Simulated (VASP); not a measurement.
# A VASP study of CdCu (PBE + D3(BJ)): structure first, properties next

What structure does CdCu take at this level, and what are its properties? The steps: relaxing cell and atoms (PBE + D3(BJ)), second relaxation, single point with fields (PBE + D3(BJ)), band structure (PBE + D3(BJ)), density of states (PBE + D3(BJ)), bands along the symmetry lines (PBE + D3(BJ) + SOC) and elastic constants (PBE + D3(BJ)). The cell is invented: it takes the structure of a Materials Project entry for CdAg (space group 166 there), with some of its atoms replaced by other elements, volume scaled by an estimate. It may not be a known or stable phase.

Main program and level: VASP 6.6.1; PBE with D3(BJ); plane waves and PAW (Cd, Cu), in the first sound run; inputs show where later runs differ.

## (1) Starting point

Before any relaxation, the start is as follows. Symmetry: R-3m, No. 166, trigonal system. The conventional cell has a = 2.854 Å, b = 2.854 Å, c = 13.553 Å, α = 90.00°, β = 90.00°, γ = 120.00°. Nearest to Cd lie 6 Cu at 2.80 Å and 6 Cd at 2.85 Å. Cu has 6 Cd at 2.80 Å and 6 Cu at 2.85 Å nearest. It derives from CdAg. It takes the structure of a Materials Project entry for CdAg (space group 166 there), with some of its atoms replaced by other elements, volume scaled by an estimate. Farther neighbours are not listed.

Structure file:

```cif
data_structure
_symmetry_space_group_name_H-M 'R-3m:H'
_symmetry_Int_Tables_number 166
_cell_length_a 2.8536
_cell_length_b 2.8536
_cell_length_c 13.5531
_cell_angle_alpha 90.000
_cell_angle_beta 90.000
_cell_angle_gamma 120.000
_cell_volume 95.58
loop_
_atom_site_label
_atom_site_type_symbol
_atom_site_symmetry_multiplicity
_atom_site_Wyckoff_symbol
_atom_site_fract_x
_atom_site_fract_y
_atom_site_fract_z
_atom_site_occupancy
Cd1 Cd 3 b 0.66667 0.33333 0.83333 1
Cu1 Cu 3 a 0.00000 0.00000 0.00000 1
```

## (2) Relaxing cell and atoms (PBE + D3(BJ))

The start need not lie at this functional's minimum. ISIF = 3 frees volume, shape and positions, and EDIFFG sets the threshold on forces and stress at which the search stops. PBE, the usual starting point, adds the gradient of the density. A dispersion term adds the long-range attraction that semilocal functionals lack. D3 with Becke-Johnson damping keeps a finite attraction at short range.

INCAR reads:

```
SYSTEM = CdCu
PREC = Accurate
ENCUT = 400
EDIFF = 1E-06
NELM = 100
ISMEAR = 0
SIGMA = 0.05
LREAL = .FALSE.
ALGO = Normal
GGA = PE
IVDW = 12
LORBIT = 11
LWAVE = .FALSE.
LCHARG = .FALSE.
IBRION = 2
NSW = 60
ISIF = 3
EDIFFG = -0.01
```

POSCAR reads:

```
CdCu
1.0
    1.4267900000      0.8237580000      4.5176890000
   -1.4267900000      0.8237580000      4.5176890000
    0.0000000000     -1.6475160000      4.5176890000
Cd Cu
1 1
Direct
    0.5000000000      0.5000000000      0.5000000000
    0.0000000000      0.0000000000      0.0000000000
```

KPOINTS reads:

```
Automatic mesh
0
Gamma
9 9 9
0 0 0
```

Potentials, in the order of the species: Cd and Cu (PBE family, release 64).

Run with:

```bash
$ mpirun -np 1 vasp_std
```

The program printed:

```text
[banner, memory and clock lines left out]
running    1 mpi-ranks, on    1 nodes
 distrk:  each k-point on    1 cores,    1 groups
 distr:  one band on    1 cores,    1 groups

 POSCAR found type information on POSCAR CdCu
 POSCAR found :  2 types and       2 ions
 LDA part: xc-table for (Slater+PW92), standard interpolation
 POSCAR, INCAR and KPOINTS ok, starting setup
 FFT: planning ... GRIDC
 FFT: planning ... GRID_SOFT
 FFT: planning ... GRID
 WAVECAR not read
 entering main loop
       N       E                     dE             d eps       ncg     rms          rms(c)
DAV:   1     0.134338873604E+03    0.13434E+03   -0.10252E+04  2654   0.174E+03
DAV:   2    -0.956882482563E+00   -0.13530E+03   -0.13075E+03  2592   0.339E+02
DAV:   3    -0.489167273346E+01   -0.39348E+01   -0.39202E+01  3145   0.752E+01
DAV:   4    -0.491832641935E+01   -0.26654E-01   -0.26652E-01  2949   0.550E+00
DAV:   5    -0.491875133422E+01   -0.42491E-03   -0.42491E-03  3592   0.718E-01    0.928E+00
DAV:   6    -0.481299734707E+01    0.10575E+00   -0.12299E+01  2550   0.751E+01    0.536E+00
DAV:   7    -0.419087824873E+01    0.62212E+00   -0.30664E+00  2949   0.468E+01    0.371E+00
DAV:   8    -0.419093291842E+01   -0.54670E-04   -0.11056E-01  3786   0.405E+00    0.176E+00
DAV:   9    -0.418188179587E+01    0.90511E-02   -0.98554E-02  2992   0.695E+00    0.307E-01
DAV:  10    -0.418049131172E+01    0.13905E-02   -0.15321E-02  3026   0.283E+00    0.999E-02
DAV:  11    -0.418032481211E+01    0.16650E-03   -0.14282E-03  3209   0.838E-01    0.444E-02
DAV:  12    -0.418032156626E+01    0.32458E-05   -0.26052E-05  3756   0.769E-02    0.252E-02
DAV:  13    -0.418031814295E+01    0.34233E-05   -0.13833E-05  3247   0.783E-02    0.510E-03
DAV:  14    -0.418031797402E+01    0.16894E-06   -0.96743E-07  1681   0.217E-02
   1 F= -.52000938E+01 E0= -.51999719E+01  d E =-.520009E+01
 curvature:   0.00 expect dE= 0.000E+00 dE for cont linesearch  0.000E+00
 trial: gam= 0.00000 g(F)=  0.378E-59 g(S)=  0.164E-01 ort = 0.000E+00 (trialstep = 0.100E+01)
 search vector abs. value=  0.164E-01
 bond charge predicted
       N       E                     dE             d eps       ncg     rms          rms(c)
DAV:   1    -0.435431423777E+01   -0.17400E+00   -0.43673E+00  2662   0.340E+01    0.328E+00
DAV:   2    -0.425246585630E+01    0.10185E+00   -0.15628E+00  2620   0.267E+01    0.174E+00
DAV:   3    -0.418220649383E+01    0.70259E-01   -0.45700E-01  2935   0.163E+01    0.114E+00
DAV:   4    -0.417148118002E+01    0.10725E-01   -0.17377E-02  3763   0.245E+00    0.520E-01
DAV:   5    -0.416838435427E+01    0.30968E-02   -0.39598E-03  3859   0.110E+00    0.849E-02
DAV:   6    -0.416837747415E+01    0.68801E-05   -0.22089E-04  3373   0.222E-01    0.413E-02
DAV:   7    -0.416837838220E+01   -0.90804E-06   -0.94890E-06  3650   0.508E-02
   2 F= -.52086327E+01 E0= -.52083947E+01  d E =-.853882E-02
[...]
3 F= -.52086594E+01 E0= -.52084183E+01  d E =-.856561E-02
[...]
4 F= -.52101199E+01 E0= -.52099408E+01  d E =-.146042E-02
[...]
5 F= -.52101204E+01 E0= -.52099417E+01  d E =-.146097E-02
[...]
6 F= -.52099751E+01 E0= -.52098101E+01  d E =0.145352E-03
 trial-energy change:    0.000145  1 .order    0.000043   -0.000348    0.000434
 step:   0.2874(harm=  0.4490)  dis= 0.00000  next Energy=    -5.210168 (dE=-0.473E-04)
 bond charge predicted
       N       E                     dE             d eps       ncg     rms          rms(c)
DAV:   1    -0.418179694641E+01   -0.88270E-02   -0.85479E-02  2550   0.598E+00    0.542E-01
DAV:   2    -0.417910143940E+01    0.26955E-02   -0.47632E-02  2578   0.479E+00    0.290E-01
DAV:   3    -0.417713422980E+01    0.19672E-02   -0.14730E-02  2767   0.279E+00    0.179E-01
DAV:   4    -0.417695904630E+01    0.17518E-03   -0.37856E-04  3670   0.381E-01    0.942E-02
DAV:   5    -0.417689543118E+01    0.63615E-04   -0.82335E-05  3887   0.177E-01    0.155E-02
DAV:   6    -0.417689297018E+01    0.24610E-05   -0.26309E-06  2758   0.215E-02    0.326E-03
DAV:   7    -0.417689311668E+01   -0.14650E-06   -0.13099E-07  1380   0.464E-03
   7 F= -.52101313E+01 E0= -.52099566E+01  d E =-.108961E-04
 curvature:  -0.21 expect dE=-0.339E-05 dE for cont linesearch -0.762E-06
 trial: gam= 0.00000 g(F)=  0.415E-59 g(S)=  0.165E-04 ort =-0.358E-04 (trialstep = 0.864E+00)
 search vector abs. value=  0.165E-04
 reached required accuracy - stopping structural energy minimisation
```

It took 3.2 min on 1 MPI rank of Intel Xeon Platinum 8488C (Sapphire Rapids), shared host; peak memory 0.21 GiB.

Lines that name or quote the potential files are left out of all logs, and their timing lines are given in words.

OUTCAR, selected parts (step 2):

```text
ion  position               nearest neighbor table
   1  0.500  0.500  0.500-   2 2.80   2 2.80   2 2.80   2 2.80   2 2.80   2 2.80
   2  0.000  0.000  0.000-   1 2.80   1 2.80   1 2.80   1 2.80   1 2.80   1 2.80

  LATTYP: Found a trigonal (rhomboedric) cell.
 ALAT       =     4.8087234114
 COS(alpha) =     0.8239277889

 Subroutine GETGRP returns: Found 12 space group operations
 (whereof 12 operations were pure point group operations)

The static configuration has the point symmetry D_3d.

 Found     85 irreducible k-points:

   k-points           NKPTS =     85   k-points in BZ     NKDIM =     85   number of bands    NBANDS=     15

   dimension x,y,z NGX =    32 NGY =   32 NGZ =   32
   dimension x,y,z NGXF=    64 NGYF=   64 NGZF=   64

   ENCUT  =  400.0 eV  29.40 Ry    5.42 a.u.   7.84  7.84  7.84*2*pi/ulx,y,z

   NELECT =      23.0000    total number of electrons

 k-points in reciprocal lattice and weights: Automatic mesh
   0.00000000  0.00000000  0.00000000       0.001
   0.11111111 -0.00000000  0.00000000       0.008
   0.22222222 -0.00000000  0.00000000       0.008
   0.33333333 -0.00000000  0.00000000       0.008
   0.44444444 -0.00000000  0.00000000       0.008
   0.11111111  0.11111111  0.00000000       0.008
   0.22222222  0.11111111  0.00000000       0.016
   0.33333333  0.11111111  0.00000000       0.016
   0.44444444  0.11111111  0.00000000       0.016
[...]
0.44444444  0.44444444  0.44444444       0.003
  -0.44444444  0.44444444  0.44444444       0.008

 Edisp (eV)   -1.03701

 average (electrostatic) potential at core
       1 -37.3672       2 -66.2496

 E-fermi :   5.2035

 k-point     1 :       0.0000    0.0000    0.0000
  band No.  band energies     occupation
    ...
      8       2.3259      2.00000
      9       2.3259      2.00000
     10       2.6847      2.00000
     11       2.6847      2.00000
     12       3.5197      2.00000
     13       7.0374      0.00000
     14      20.2387      0.00000
     15      20.8837      0.00000

 k-point     2 :       0.1111   -0.0000    0.0000
  band No.  band energies     occupation
    ...
      8       2.2403      2.00000
      9       2.3473      2.00000
     10       2.4035      2.00000
     11       2.6567      2.00000
     12       4.2231      2.00000
     13       7.2931      0.00000
     14      17.6405      0.00000
     15      19.8407      0.00000

 k-point     3 :       0.2222   -0.0000    0.0000
  band No.  band energies     occupation
    ...
      7       1.6781      2.00000
      8       1.9807      2.00000
      9       2.2164      2.00000
     10       2.5816      2.00000
     11       2.6094      2.00000
     12       5.3492      0.00004
     13       8.2513      0.00000
     14      13.2861      0.00000
     15      16.9983      0.00000

 Edisp (eV)   -1.03324

  Total       0.01806     0.01806    -0.00550     0.00000     0.00000     0.00000
  in kB       0.91939     0.91939    -0.28026     0.00000     0.00000     0.00000
  external pressure =        0.52 kB  Pullay stress =        0.00 kB

  energy-cutoff  :      400.00
  volume of cell :       31.47
      direct lattice vectors                 reciprocal lattice vectors
     1.435499805  0.828786616  4.408104208     0.348310740  0.201097199  0.075618297
    -1.435499805  0.828786616  4.408104208    -0.348310740  0.201097199  0.075618297
     0.000000000 -1.657573232  4.408104208     0.000000000 -0.402194397  0.075618297

 POSITION                                       TOTAL-FORCE (eV/Angst)
 -----------------------------------------------------------------------------------
      0.00000      0.00000      6.61216        -0.000000      0.000000      0.000000
     -0.00000     -0.00000      0.00000         0.000000     -0.000000     -0.000000
 -----------------------------------------------------------------------------------
    total drift:                               -0.000000     -0.000000     -0.000000

  FREE ENERGIE OF THE ION-ELECTRON SYSTEM (eV)
  ---------------------------------------------------
  free  energy   TOTEN  =        -5.2101313197 eV

  energy  without entropy=       -5.2097819572  energy(sigma->0) =       -5.20995664

 reached required accuracy - stopping structural energy minimisation

 total charge
# of ion       s       p       d       tot
------------------------------------------
    1        0.529   0.426   9.477  10.432
    2        0.390   0.292   9.203   9.884
--------------------------------------------------
tot          0.918   0.718  18.680  20.316

[... 3 further parts left out ...]
```

CONTCAR:

```
CdCu
   1.00000000000000
     1.4354998052166674    0.8287866158862295    4.4081042076246399
    -1.4354998052166674    0.8287866158862295    4.4081042076246399
     0.0000000000000000   -1.6575732317724590    4.4081042076246399
  Cd              Cu
     1     1
Direct
     0.5000000000000000    0.5000000000000000    0.5000000000000000
     0.0000000000000000    0.0000000000000000    0.0000000000000000
```

This run has no spin polarisation. Its electron count is odd, so without a moment it is a metal by construction. The k-mesh is coarse for a metal. Dispersion corrections of this kind ignore metallic screening and tend to overbind metals. The run keeps the 12 symmetry operations of its start, so it cannot find a distortion of lower symmetry.

The steps of the relaxation:

```tsv
step	energy less that of the first step (eV)	largest force (eV/Å)	pressure (GPa)	volume (Å³)
1	0.0000	0.0000	-1.31	31.86
2	-0.0085	0.0000	0.86	31.26
3	-0.0086	0.0000	0.80	31.24
4	-0.0100	0.0000	-0.10	31.51
5	-0.0100	0.0000	-0.34	31.51
6	-0.0099	0.0000	0.45	31.36
7	-0.0100	0.0000	0.05	31.47
```

```tsv
conventional cell, symmetrised	before	after	change
a (Å)	2.854	2.871	+0.6 %
b (Å)	2.854	2.871	+0.6 %
c (Å)	13.553	13.224	-2.4 %
volume (Å³/atom)	15.93	15.73	-1.2 %
```

The relaxed structure:

```xyz
2
Lattice="1.4355 0.8288 4.4081 -1.4355 0.8288 4.4081 0.0000 -1.6576 4.4081" Properties=species:S:1:pos:R:3 pbc="T T T"
Cd    0.0000    0.0000    6.6122
Cu    0.0000    0.0000    0.0000
```

Numbers from this step:

```yaml
electrons: 23
bands: 15
irreducible_k_points: 85
symmetry_operations: 12
free_energy_toten: -5.210 eV
energy_at_zero_smearing: -5.210 eV
fermi_energy: 5.204 eV
pressure: 0.05195 GPa
metallic_judged_on_the_points_sampled: yes
scf_cycles_over_all_ionic_steps: 50
```

It ends with forces that vanish by symmetry and a pressure of 0.05 GPa.

(Continued in part 2 of 4.)

[Lines on the potential files, build, host, timing and source positions are cut from VASP's logs without a mark.]

[Logs are printed without paths, hosts, clocks, repeated set-up lines and the standing remarks that a program may print on its own settings, such as how far it seeks lower states.]

[Hosts, paths, dates, database ids (printed as entryN), source tags and the programs' standing remarks are cut or masked in the printed files.]

[A measured line is paired with the nearest computed mode of its activity, which favours agreement.]

[In band tables of VASP the shares of atoms and orbitals are scaled to a sum of 1 inside the atoms' spheres.]
